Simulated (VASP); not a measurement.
Data:

```xyz
4
Lattice="1.4892 -2.5794 0.0000 1.4892 2.5794 0.0000 0.0000 0.0000 9.8355" Properties=species:S:1:pos:R:3 pbc="T T T"
La     0.0000     0.0000     4.9178
La     0.0000     0.0000     0.0000
La     1.4892     0.8598     2.4589
La     1.4892    -0.8598     7.3766
```

Computed with PBEsol GGA, VASP's PBE PAW potentials (set 64) (plane waves; VASP 6.6.1). Run with 500 eV cut-off, 12×12×3 Γ-centred mesh, first-order Methfessel-Paxton smearing of 0.10 eV, potentials La.

Question: The ions, cell shape and volume at an external pressure of 45.0 GPa are relaxed. Which structure does the run end with?

Answer: 
```xyz
4
Lattice="1.4987 -2.5959 0.0000 1.4987 2.5959 0.0000 0.0000 0.0000 9.7465" Properties=species:S:1:pos:R:3 pbc="T T T"
La     1.4987     2.5959     4.8733
La     1.4987     2.5959     0.0000
La     1.4987     0.8653     2.4366
La     1.4987    -0.8653     7.3099
```
Space group P6_3/mmc (194), at a tolerance of 0.03 Å.

Question: How do energy and volume change from the first to the last step?

Answer: The energy (σ→0) changes by -21.4 meV/atom and the volume by +0.4 %, in 6 ionic steps.

The crystal is La in the dhcp structure, its phase at ambient pressure. This run relaxes it under an external pressure of 45 GPa, where dhcp is hypothetical: real La leaves it for fcc-type packing at much lower pressure. Symmetry was kept, so distortions that lower it aren't found.
